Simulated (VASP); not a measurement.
VASP runs on OsRu3 (space group P6_3/mmc) share one base input (PBEsol GGA, plane waves, VASP's PBE PAW potentials (set 64)) and change the settings named in each case.

File KPOINTS:
```
Automatic mesh
0
Gamma
4 4 5
0 0 0
```

### INCAR
```
# general
SYSTEM   =  OsRu3
PREC     =  Accurate
ENCUT    =  300
LREAL    =  .FALSE.   # projection in real space or not
LASPH    =  .TRUE.   # aspherical one-centre terms

# electronic loop
EDIFF    =  1E-6   # SCF stop (eV)
NELM     =  100   # most electronic steps
ALGO     =  Normal   # blocked Davidson
LMAXMIX  =  6

# smearing
ISMEAR   =  -1   # Fermi-Dirac
SIGMA    =  0.136

# functional
GGA      =  PS   # PBEsol

# ions
ISIF     =  2   # forces and stress, cell fixed

# output
LWAVE    =  .FALSE.
LCHARG   =  .FALSE.
```

**POSCAR**
```
OsRu3
1
    5.4304200000     0.0000000000     0.0000000000
   -2.7152100000     4.7028820000     0.0000000000
    0.0000000000     0.0000000000     4.2909800000
Ru Os
6 2
Direct
  0.8325600000   0.1674400000   0.7500000000
  0.1674400000   0.8325600000   0.2500000000
  0.6651200000   0.8325600000   0.2500000000
  0.3348800000   0.1674400000   0.7500000000
  0.8325600000   0.6651200000   0.7500000000
  0.1674400000   0.3348800000   0.2500000000
  0.6666670000   0.3333330000   0.2500000000
  0.3333330000   0.6666670000   0.7500000000
```

POTCAR, in this order: Ru_pv Os (PBE.64 set). Program: vasp_std.

```
change                                                                                                                                                                                      E(σ→0) (eV/atom)  pressure (GPa)  largest force (eV/Å)  −TS (eV)
------------------------------------------------------------------------------------------------------------------------------------------------------------------------------------------  ----------------  --------------  --------------------  --------
base run                                                                                                                                                                                            -10.7211           -7.07                 0.075   -0.2984
GGA removed, POTCAR Ru_pv Os (LDA.64 set)                                                                                                                                                           -11.1987               ?                     ?         ?
GGA_COMPAT = .FALSE., LNONCOLLINEAR = .TRUE., LSORBIT = .TRUE., MAGMOM = 0.0 0.0 0.0 0.0 0.0 0.0 0.0 0.0 0.0 0.0 0.0 0.0 0.0 0.0 0.0 0.0 0.0 0.0 0.0 0.0 0.0 0.0 0.0 0.0, program vasp_ncl          -10.9014           -6.83                 0.082   -0.3033
KPOINTS 4×4×4 Γ-centred mesh                                                                                                                                                                        -10.7191               ?                     ?         ?
```

Question: Complete the blanks.

Answer: 
- GGA removed, POTCAR Ru_pv Os (LDA.64 set), pressure (GPa): -12.52
- GGA removed, POTCAR Ru_pv Os (LDA.64 set), largest force (eV/Å): 0.069
- GGA removed, POTCAR Ru_pv Os (LDA.64 set), −TS (eV): -0.3013
- KPOINTS 4×4×4 Γ-centred mesh, pressure (GPa): -7.00
- KPOINTS 4×4×4 Γ-centred mesh, largest force (eV/Å): 0.025
- KPOINTS 4×4×4 Γ-centred mesh, −TS (eV): -0.2707

Energies of different potentials or functionals have different zeros.  Unless said otherwise, spin-orbit coupling is left out, though it shifts the bands of the heavy elements here. At 300 eV the pressure can carry a Pulay error.

Left out are runs that ran out of time, are held back, or changed the cell or the kind of run, fixed moments of cells without a moment, rows past the twelfth, gaps on odd meshes, pressures of charged cells and columns that move by less than the noise.

The structure comes from a computed database's OsRu3 entry (P6_3/mmc); how it stands against other phases isn't given here. The cell was not relaxed at this level. The forces and −TS are not converged with the k-mesh: the largest force is 0.075 eV/Å on the 4×4×5 mesh and 0.025 eV/Å on 4×4×4, so its small shifts with functional or spin-orbit coupling can't be trusted.
